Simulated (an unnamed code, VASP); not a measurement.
# BAs in two plane-wave programs

Wanted: the spread between two codes on one cell, functional and k mesh. The cell is taken from a series of runs on this material, whose earlier steps may have relaxed, scaled, displaced or heated it; both programs get it as it stands.

Program: the unnamed code. Level of theory: plane waves, with VASP 6.6.1 beside it; HSE06. Results are calculated unless marked as measured.

## 1. Starting point

The cell holds 2 atoms: 1 B and 1 As. Cell: a = 3.368 Å, b = 3.368 Å, c = 23.200 Å, α = 90.0°, β = 90.0°, γ = 120.0°. Vacuum lies along c.

## 2. The unnamed code: single point, HSE06

The unnamed code runs on its PAW soft_1 files.

With cell and atoms fixed, the geometry can't cause a difference; cores, projectors, grids and the points listed under the comparison can.

Input file input.yaml:

```yaml
crystal:
  lattice:
    - [3.3677761389, 0.0, 0.0]
    - [-1.6838880694, 2.9165796905, 0.0]
    - [0.0, 0.0, 23.2]
  atoms:
    - { symbol: B, position: [0.3333333333, 0.6666666667, 0.499889233] }
    - { symbol: As, position: [0.6666666667, 0.3333333333, 0.500110767] }
  periodic: [true, true, false]
kpoints:
  mp_grid: { grid: [6, 6, 1] }
  band_path:
    path: [[0.0, 0.0, 0.0], [0.5, 0.0, 0.0], [0.3333333333, 0.3333333333, 0.0]]
    npoints: 1
hamiltonian:
  xc: hse06
  pseudopotentials: { kind: paw, paw: { folder: soft_1 } }
scf:
  occupations: { method: fixed }
  n_extra_bands: 4
output:
  eigenvalues: true
```

The run is started by

```bash
> dft run input.yaml --threads 3 --pin off --max-ram 92160MiB --backend cuda --events-out ev --progress --plain --runs-dir out --devices 1 --max-vram 13GiB
```

Numbers of over 12 decimals in the logs are rounded to 6 here.

Log:

```text
scf.n_extra_bands = 4 over 9 filled bands (N_el = 18.0): the run solves 13 bands
GPUs: using 1 of 1 available (devices: 1).
Engine: dft, x86_64-unknown-linux-gnu
Pseudopotentials: kind: paw
Pseudopotential: B, paw, valence charge 3, recommended cutoff 420 eV (normal), soft_1/B.paw
Pseudopotential: As, paw, valence charge 15, recommended cutoff 420 eV (normal), soft_1/As.paw
Functional definition: HSE06
  parameter a = 0.25
  parameter omega = 0.11/bohr
  exchange = pbe_x - a*pbe_x_sr(omega) + a*exact_x_sr(omega)
  correlation = pbe_c
davidson cushion auto → on  (no smearing: the cushion is to keep the highest requested band from converging to the state above it; pin scf.eigensolver.cushion to override)
device memory: the entry about to start is reckoned to put 1.4 GiB on a device that reports 44.8 GiB free (of which the cap on the GPU budget leaves the run 13.0 GiB)
GPU FFT provider: cuFFT
GPU libraries: cuBLAS 13.8.2, cuFFT 12.4.0, cuSOLVER 12.3.4
Crystal: 2 atoms, lattice volume = 227.879 Å³
Basis set: ecut = 420 eV, 4517 PW (Γ)
Bands: 13, of which v1, the nominal top of the filled ones, is band 9 counted from 1 (8 counted from 0)
Symmetry: 6 space group operations
Space group: P3m1 (ITA 156), of the structure as read, at distance tolerance 6.1e-5 Å
k-points: 7 of 36 (time reversal used)
Non-local potential: B, projectors of the file, l = 0: 2, l = 1: 2, l = 2: 1
Non-local potential: As, projectors of the file, l = 0: 2, l = 1: 2, l = 2: 3, l = 3: 1
PAW form: soft (Blöchl's): semilocal exchange-correlation on the pseudo side does not see the compensation charge
PAW frozen core: B, regenerated for the run's functional, and the local potential with it (the file was generated under x = pbe(κ = 0.804, μ = 0.219515), c = pbe(β = 0.066725))
PAW frozen core: As, regenerated for the run's functional, and the local potential with it (the file was generated under x = pbe(κ = 0.804, μ = 0.219515), c = pbe(β = 0.066725))
PAW one-centre angular grid: B, 110 points (default); XC on 64 Gauss nodes
PAW one-centre angular grid: As, 590 points (default); XC on 64 Gauss nodes
Initial density: superposition of atomic densities (neutral atoms: chi_scale 0, normalization atom)
Initial wavefunctions: pseudopotential atomic-orbital guess
GPU buffer pool allocated for 92160 grid points (all kernels)
GPU transforms: local potential and band sums: pruned to the plane-wave sphere, on 24×24×160
Functional: x = pbe(κ = 0.804, μ = 0.219515), c = pbe(β = 0.066725), warm-up for x = pbe(κ = 0.804, μ = 0.219515) + 0.25 (exact − pbe) at short range (hse, ω = 0.207870 Å⁻¹), c = pbe(β = 0.066725); HSE06 as pw.x's `hse` composes it (authors' and Libxc's form: `xc: wpbeh`)
iter 1 solved again at ethr=1.39e-2 eV; its pass at ethr=1.00e-1 eV (dr2=2.50e0 eV) is discarded
SCF iter   1: F=—  HF=-5012.000216 eV  |F-HF|=—  |Δ(HF+E_count)|=         —  Δρ=2.79e-2  dr2=2.54e0  ethr=1.39e-2  ⟨swp⟩=6.1  Hψ=580  notcnv=0
preconditioner: auto → none  [insulator: Δε(μ)=0.215 eV  Ē_g=11.701 eV  n_scr=12 (ndim 8)  ℏωp=7.0 eV  f_vac=0.787]
SCF iter   2: F=—  HF=-5011.464125 eV  |F-HF|=—  |Δ(HF+E_count)|=   5.36e-1  Δρ=1.39e-2  dr2=5.13e-1  ethr=1.39e-2  ⟨swp⟩=4.3  Hψ=262  notcnv=0  defer=2
iter 3 solved again at ethr=2.65e-4 eV; its pass at ethr=2.85e-3 eV (dr2=4.77e-2 eV) is discarded
SCF iter   3: F=—  HF=-5011.336488 eV  |F-HF|=—  |Δ(HF+E_count)|=   1.28e-1  Δρ=5.66e-3  dr2=4.65e-2  ethr=2.65e-4  ⟨swp⟩=4.4  Hψ=478  notcnv=0  defer=5
SCF iter   4: F=—  HF=-5011.332555 eV  |F-HF|=—  |Δ(HF+E_count)|=   3.93e-3  Δρ=9.18e-4  dr2=2.43e-3  ethr=2.59e-4  ⟨swp⟩=3.3  Hψ=230  notcnv=0  defer=1
SCF iter   5: F=—  HF=-5011.332464 eV  |F-HF|=—  |Δ(HF+E_count)|=   9.13e-5  Δρ=3.36e-4  dr2=1.30e-3  ethr=1.35e-5  ⟨swp⟩=5.4  Hψ=295  notcnv=0  defer=7
SCF iter   6: F=—  HF=-5011.332206 eV  |F-HF|=—  |Δ(HF+E_count)|=   2.58e-4  Δρ=1.49e-4  dr2=6.00e-5  ethr=7.22e-6  ⟨swp⟩=4.6  Hψ=266  notcnv=0  defer=2
SCF iter   7: F=-5011.332212 eV  HF=-5011.332214 eV  |F-HF|=2.59e-6  |Δ(HF+E_count)|=   8.03e-6  Δρ=5.49e-5  dr2=6.37e-6  ethr=3.34e-7  ⟨swp⟩=4.6  Hψ=322  notcnv=0  defer=1
SCF 1 stopped early in 7 iterations: F = -5011.332212 eV  dr2 = 6.37e-6
  greatest PAW one-centre occupation: 0.999 electrons in one spin orbital (limit 2), on the As atom at site 1 (counted from 0), in its partial waves of l = 2
device memory: the entry about to start is reckoned to put 2.1 GiB on a device that reports 44.7 GiB free (of which the cap on the GPU budget leaves the run 13.0 GiB)
GPU FFT provider: cuFFT
GPU libraries: cuBLAS 13.8.2, cuFFT 12.4.0, cuSOLVER 12.3.4
Initial density: handed on by an earlier stage of this run
Initial wavefunctions: those handed on with the density
GPU buffer pool allocated for 92160 grid points (all kernels)
GPU transforms: local potential and band sums: pruned to the plane-wave sphere, on 24×24×160
Functional: x = pbe(κ = 0.804, μ = 0.219515) + 0.25 (exact − pbe) at short range (hse, ω = 0.207870 Å⁻¹), c = pbe(β = 0.066725); HSE06 as pw.x's `hse` composes it (authors' and Libxc's form: `xc: wpbeh`)
Exchange kernel: α = 0.2500, screened, ω = 0.2079 Å⁻¹, Wigner–Seitz truncation, v(0) = 1045.4887 eV·Å³, q-mesh 6×6×1, nearest image of the exchange supercell L = 20.21 Å, pair-density grid 18×18×100, without the augmentation charges, whose exchange is taken in its separable form by FFT convolution over the k-point mesh (sized by the pseudopotential files, 20×20×160 at the most), smooth part of the exact exchange by density-matrix convolution in up to 3.98 GiB of GPU memory as planned if the GPU has room (build and FFT work areas not counted)
Frozen-core exchange: fock
SCF iter   1: F=—  HF=-5012.612933 eV  |F-HF|=—  |Δ(HF+E_count)|=         —  Δρ=2.54e-3  dr2=1.43e-2  ethr=3.54e-7  ⟨swp⟩=14.1  Hψ=665  notcnv=0
preconditioner: auto → none  [insulator: Δε(μ)=1.195 eV  Ē_g=12.347 eV  n_scr=12 (ndim 8)  ℏωp=7.0 eV  f_vac=0.803]
SCF iter   2: F=—  HF=-5012.602898 eV  |F-HF|=—  |Δ(HF+E_count)|=   1.00e-2  Δρ=1.02e-3  dr2=1.63e-3  ethr=3.54e-7  ⟨swp⟩=6.0  Hψ=432  notcnv=0  defer=2
SCF iter   3: F=—  HF=-5012.607449 eV  |F-HF|=—  |Δ(HF+E_count)|=   4.55e-3  Δρ=4.85e-4  dr2=8.50e-4  ethr=3.54e-7  ⟨swp⟩=6.0  Hψ=428  notcnv=0  defer=5
SCF iter   4: F=—  HF=-5012.607295 eV  |F-HF|=—  |Δ(HF+E_count)|=   1.53e-4  Δρ=1.70e-4  dr2=4.16e-4  ethr=3.54e-7  ⟨swp⟩=5.7  Hψ=401  notcnv=0  defer=4
SCF iter   5: F=—  HF=-5012.607195 eV  |F-HF|=—  |Δ(HF+E_count)|=   1.01e-4  Δρ=5.96e-5  dr2=4.02e-5  ethr=3.54e-7  ⟨swp⟩=4.7  Hψ=306  notcnv=0
SCF iter   6: F=—  HF=-5012.607327 eV  |F-HF|=—  |Δ(HF+E_count)|=   1.33e-4  Δρ=7.15e-5  dr2=1.76e-5  ethr=4.20e-8  ⟨swp⟩=5.0  Hψ=321  notcnv=0
SCF iter   7: F=-5012.607323 eV  HF=-5012.607323 eV  |F-HF|=2.16e-8  |Δ(HF+E_count)|=   4.32e-6  Δρ=6.47e-6  dr2=1.33e-6  ethr=4.20e-8  ⟨swp⟩=3.4  Hψ=253  notcnv=0
SCF 2 stopped early in 7 iterations: F = -5012.607323 eV  dr2 = 1.33e-6
hybrid outer 1: dexx = +5.574e-3 eV, tail = 3.47e-5 eV
GPU FFT provider: cuFFT
GPU libraries: cuBLAS 13.8.2, cuFFT 12.4.0, cuSOLVER 12.3.4
GPU buffer pool allocated for 92160 grid points (all kernels)
GPU transforms: local potential and band sums: pruned to the plane-wave sphere, on 24×24×160
Exchange kernel: α = 0.2500, screened, ω = 0.2079 Å⁻¹, Wigner–Seitz truncation, v(0) = 1045.4887 eV·Å³, q-mesh 6×6×1, nearest image of the exchange supercell L = 20.21 Å, pair-density grid 18×18×100, without the augmentation charges, whose exchange is taken in its separable form by FFT convolution over the k-point mesh (sized by the pseudopotential files, 20×20×160 at the most), smooth part of the exact exchange by density-matrix convolution in up to 3.98 GiB of GPU memory as planned if the GPU has room (build and FFT work areas not counted)
Frozen-core exchange: fock
SCF iter   1: F=—  HF=-5012.607545 eV  |F-HF|=—  |Δ(HF+E_count)|=         —  Δρ=2.35e-5  dr2=1.17e-6  ethr=9.65e-7  ⟨swp⟩=2.7  Hψ=217  notcnv=0
preconditioner: auto → none  [insulator: Δε(μ)=1.158 eV  Ē_g=12.385 eV  n_scr=12 (ndim 8)  ℏωp=7.0 eV  f_vac=0.802]
SCF iter   2: F=—  HF=-5012.607546 eV  |F-HF|=—  |Δ(HF+E_count)|=   7.41e-7  Δρ=9.23e-6  dr2=2.73e-7  ethr=5.46e-9  ⟨swp⟩=4.9  Hψ=374  notcnv=0  defer=1
SCF iter   3: F=-5012.607547 eV  HF=-5012.607547 eV  |F-HF|=1.95e-8  |Δ(HF+E_count)|=   6.25e-7  Δρ=4.35e-6  dr2=6.08e-8  ethr=7.02e-10  ⟨swp⟩=5.1  Hψ=329  notcnv=0  defer=2
SCF 3 converged in 3 iterations: F = -5012.607547 eV  dr2 = 6.08e-8
hybrid outer 2: dexx = +9.192e-7 eV, tail = 1.36e-7 eV, Δε = 2.81e-3 eV (about 2.86e-4 eV left of the loop's levels)
device memory: the entry about to start is reckoned to put 0.6 GiB on a device that reports 38.1 GiB free (of which the cap on the GPU budget leaves the run 13.0 GiB)
NSCF: frozen V_eff on 3 k-points
hybrid SCF converged: 2 outer / 10 inner (+7 warm-up), last move |dexx| = 9.19e-7 eV, tail = 1.36e-7 eV
Stability not checked: this state was not tested for a lower state beside it, because the functional holds exact exchange (a hybrid, or Hartree-Fock), whose exchange loop this test does not read (fock_operator; see scf.lower_state_search)
Free energy (F): -5012.607547 eV
Frozen-core exchange: fock
Harris-Foulkes:  -5012.607547 eV  (|F-HF|=1.95e-8)
Internal energy: -5012.607547 eV  (E = F + TS)
E sigma→0 (E₀):  -5012.607547 eV
Fermi energy:    -5.195043 eV
--- Per-component energies (eV) ---
  E_band       = -539.388573
  E_kinetic    = 143.650231
  E_local      = -17627.903567  (includes V_loc(G=0)·N_el)
  E_nonlocal   = -385.849053
  E_hartree    = 8801.519518
  E_xc         = -82.805308
  E_vxc        = -89.127035  (∫ρ·V_xc dr)
  E_exx        = -66.326231  (= α·E_x^exact, valence–valence)
  E_paw        = -2044.392291  (= ΣΔE_a)
  E_vpaw       = -50.546262  (= ΣTr[D̂ρ^β])
  E_aug_tail   = 0.000001  (compensation charges beyond the density's cutoff)
  E_ewald      = 6250.271946
  E_core_change = -0.772793  (= ΣΔE_core)
  E_smearing   = -0.000000  (= −TS)
  E_closure    = -0.000000  (closes the sum)
  Σ components = -5012.607547   (vs F -5012.607547, Δ=-9.09e-13)
--- Band table (eV; the first three rows and the last of 7) ---
  k-point 0: bands = [... 5 lower, -20.6626, -9.7504, -7.0953, -7.0953, -1.1316, -0.3120, -0.1770, 0.4621]
  k-point 1: bands = [... 5 lower, -20.2324, -9.2572, -9.2456, -7.8511, -0.7264, -0.5914, 0.3021, 1.0279]
  k-point 2: bands = [... 5 lower, -19.0228, -12.6154, -8.9342, -7.8060, -1.6192, -1.1769, 0.7983, 1.7629]
  k-point 6: bands = [... 5 lower, -17.3036, -14.2226, -11.9890, -5.1950, -4.0361, 1.7952, 2.4968, 4.0222]
  the weakly bound empty levels are not read free of the cell's end (exact_exchange)
```

It took 14 s on 1 × NVIDIA H100 80GB HBM3 (shared by up to 6 runs) with 3 threads of AMD EPYC 7R13 (Zen 3), shared host; peak memory 1.4 GiB.

## 3. VASP: single point, HSE06

The same cell, functional and mesh now go to VASP, with its own data sets.

Lines of VASP's logs that name or quote its potential files are left out.

The run reads the wave functions of an earlier VASP run, which isn't shown here.

Input file INCAR:

```
SYSTEM = BAs
PREC = Accurate
ENCUT = 420
EDIFF = 1E-06
NELM = 100
ISMEAR = 0
SIGMA = 0.01
LREAL = .FALSE.
ALGO = Normal
LHFCALC = .TRUE.
AEXX = 0.25
GGA = PE
HFSCREEN = 0.208
LASPH = .TRUE.
NBANDS = 10
PRECFOCK = Fast
LORBIT = 11
LWAVE = .FALSE.
LCHARG = .FALSE.
KPAR = 4
NCORE = 2
ISIF = 2
LDIPOL = .TRUE.
IDIPOL = 3
DIPOL = 0.5 0.5 0.5
LVHAR = .TRUE.
```

Input file POSCAR:

```
BAs
1.0
    3.3677761389      0.0000000000      0.0000000000
   -1.6838880694      2.9165796905      0.0000000000
    0.0000000000      0.0000000000     23.2000000000
B As
1 1
Direct
    0.3333333333      0.6666666667      0.4998892330
    0.6666666667      0.3333333333      0.5001107670
```

Input file KPOINTS:

```
Automatic mesh
0
Gamma
6 6 1
0 0 0
```

PAW data sets: B and As (PBE family, release 64).

The run is started by

```bash
> mpirun -np 8 vasp_std
```

Log:

```text
[banner, memory and clock lines left out]
running    8 mpi-ranks, on    1 nodes
 distrk:  each k-point on    2 cores,    4 groups
 distr:  one band on    2 cores,    1 groups

 POSCAR found type information on POSCAR B As
 POSCAR found :  2 types and       2 ions
 LDA part: xc-table for (Slater+PW92), standard interpolation
 found WAVECAR, reading the header
 POSCAR, INCAR and KPOINTS ok, starting setup
 FFT: planning ... GRIDC
 FFT: planning ... GRID_SOFT
 FFT: planning ... GRID
 reading WAVECAR
 the WAVECAR file was read successfully
 initial charge from wavefunction
 entering main loop
       N       E                     dE             d eps       ncg     rms          rms(c)
DAV:   1    -0.123614739608E+02   -0.12361E+02   -0.49510E-01   160   0.492E+00    0.261E+00
DAV:   2    -0.123629890028E+02   -0.15150E-02   -0.11020E-02   168   0.582E-01    0.173E+00
DAV:   3    -0.123615039319E+02    0.14851E-02   -0.28910E-03   164   0.259E-01    0.103E+00
DAV:   4    -0.123612789642E+02    0.22497E-03   -0.82805E-04   186   0.126E-01    0.602E-01
DAV:   5    -0.123611920971E+02    0.86867E-04   -0.68583E-05   192   0.410E-02    0.347E-01
DAV:   6    -0.123611528507E+02    0.39246E-04   -0.26876E-05   160   0.261E-02    0.194E-01
DAV:   7    -0.123611447800E+02    0.80707E-05   -0.12734E-05   156   0.165E-02    0.108E-01
DAV:   8    -0.123611455822E+02   -0.80223E-06   -0.25838E-06   162   0.837E-03
   1 F= -.12361146E+02 E0= -.12361146E+02  d E =-.139547E-16
```

Parts of OUTCAR (step 3):

```text
ion  position               nearest neighbor table
   1  0.333  0.667  0.500-   2 1.94   2 1.94   2 1.94
   2  0.667  0.333  0.500-   1 1.94   1 1.94   1 1.94

  LATTYP: Found a hexagonal cell.
 ALAT       =     3.3677761389
 C/A-ratio  =     6.8888189248

 Subroutine GETGRP returns: Found  6 space group operations
 (whereof  6 operations were pure point group operations)

The static configuration has the point symmetry C_3v.

 Found      7 irreducible k-points:

   k-points           NKPTS =      7   k-points in BZ     NKDIM =     36   number of bands    NBANDS=     10

   dimension x,y,z NGX =    24 NGY =   24 NGZ =  160
   dimension x,y,z NGXF=    48 NGYF=   48 NGZF=  320

   ENCUT  =  420.0 eV  30.87 Ry    5.56 a.u.   5.63  5.63 38.77*2*pi/ulx,y,z

   NELECT =       8.0000    total number of electrons

 k-points in reciprocal lattice and weights: Automatic mesh
   0.00000000  0.00000000  0.00000000       0.028
   0.16666667  0.00000000  0.00000000       0.167
   0.33333333  0.00000000  0.00000000       0.167
   0.50000000  0.00000000  0.00000000       0.083
   0.16666667  0.16666667  0.00000000       0.167
   0.33333333  0.16666667  0.00000000       0.333
   0.33333333  0.33333333  0.00000000       0.056

  exchange ACFDT corr.  =         0.00000000  see jH, gK, PRB 81, 115126

 dipolmoment           0.000000      0.000000     -0.000233 electrons x Angstroem

 average (electrostatic) potential at core
       1 -33.9297       2 -54.4891

 E-fermi :  -3.8467

 k-point     1 :       0.0000    0.0000    0.0000
  band No.  band energies     occupation
      1     -19.3836      2.00000
      2      -8.4499      2.00000
      3      -5.8012      2.00000
      4      -5.8012      2.00000
      5       0.2002      0.00000
      6       0.9826      0.00000
      7       1.2132      0.00000
      8       1.4230      0.00000
      9       1.7386      0.00000
    ...

 k-point     2 :       0.1667    0.0000    0.0000
  band No.  band energies     occupation
      1     -18.9522      2.00000
      2      -7.9612      2.00000
      3      -7.9459      2.00000
      4      -6.5550      2.00000
      5       0.5709      0.00000
      6       0.7294      0.00000
      7       1.6911      0.00000
      8       1.9106      0.00000
      9       2.5967      0.00000
    ...

 k-point     3 :       0.3333    0.0000    0.0000
  band No.  band energies     occupation
      1     -17.7410      2.00000
      2     -11.3180      2.00000
      3      -7.6351      2.00000
      4      -6.5079      2.00000
      5      -0.3304      0.00000
      6       0.1139      0.00000
      7       2.1285      0.00000
      8       3.1504      0.00000
      9       3.3816      0.00000
    ...

  Total       -0.1354369     -0.1354369     -0.0328658     -0.0000000      0.0000000     -0.0000000
  in kB       -0.9522316     -0.9522316     -0.2310733     -0.0000000      0.0000000     -0.0000000
  external PRESSURE =      -0.7118455 kB  Pullay stress =       0.0000000 kB

  energy-cutoff  :      420.00
  volume of cell :      227.88
      direct lattice vectors                 reciprocal lattice vectors
     3.367776139  0.000000000  0.000000000     0.296931850  0.171433684  0.000000000
    -1.683888069  2.916579690  0.000000000     0.000000000  0.342867367  0.000000000
     0.000000000  0.000000000 23.200000000     0.000000000  0.000000000  0.043103448

 POSITION                                       TOTAL-FORCE (eV/Angst)
 -----------------------------------------------------------------------------------
     -0.00000      1.94439     11.59743         0.000000     -0.000000      0.007332
      1.68389      0.97219     11.60257        -0.000000      0.000000     -0.007332
 -----------------------------------------------------------------------------------
    total drift:                                0.000000     -0.000000     -0.000024

  FREE ENERGIE OF THE ION-ELECTRON SYSTEM (eV)
  ---------------------------------------------------
  free  energy   TOTEN  =       -12.3611455822 eV

  energy  without entropy=      -12.3611455822  energy(sigma->0) =      -12.36114558

 vacuum level on the upper side and lower side of the slab         1.272         1.276

 total charge
# of ion       s       p       d       tot
------------------------------------------
    1        0.686   1.151   0.000   1.837
    2        1.180   1.765   0.076   3.021
--------------------------------------------------
tot          1.866   2.917   0.076   4.858

[... 3 further parts left out ...]
```

The k-mesh is coarse for exact exchange; levels may shift by about 0.1 eV on a finer one.

## 4. Comparison

Known differences besides the potentials themselves: exact exchange at q = 0 is treated differently, which shows on coarse meshes; VASP keeps PBE cores, the unnamed code makes them for the functional; fixed occupations in the unnamed code, narrow Gaussian smearing in VASP; the unnamed code cuts the interaction across the vacuum, VASP repeats the sheet with a dipole correction (LDIPOL); the data sets hold 18 valence electrons in the unnamed code (on its PAW soft_1 files) and 8 in VASP; VASP takes a coarser grid for exact exchange (PRECFOCK = Fast). Total energies have different zeros and are not compared.

Compared:

```tsv
quantity	unnamed code	VASP	difference
gap on the k mesh (eV)	1.159	1.163	-0.004
```

A gap on the mesh is an upper bound, since the band edges may lie between its points. Where the cell holds vacuum, a pressure given here is an average over it and none of the material.

## 5. Outcome

```json
{
 "difference in gap on the k mesh (single point, HSE06)": "-0.0042 eV"
}
```

**Reading.** The difference in gap on the k mesh is -0.0042 eV (single point, HSE06), within the 0.08 eV picked in this series as the mark of a large difference. The data sets hold unlike numbers of valence electrons (18 in the unnamed code and 8 in VASP), so part of the differences may come from the potentials. Such differences can come from data sets, numerical settings and the points named under the comparisons, not from the functional's error against experiment.

[Lines on the potential files, build, host, timing and source positions are cut from VASP's logs without a mark.]

[Logs are printed without paths, hosts, clocks, repeated set-up lines and the standing remarks that a program may print on its own settings, such as how far it seeks lower states.]

[Hosts, paths, dates, database ids (printed as entryN), source tags and the programs' standing remarks are cut or masked in the printed files.]

[VASP runs that did not converge can be left out without a line of their own.]
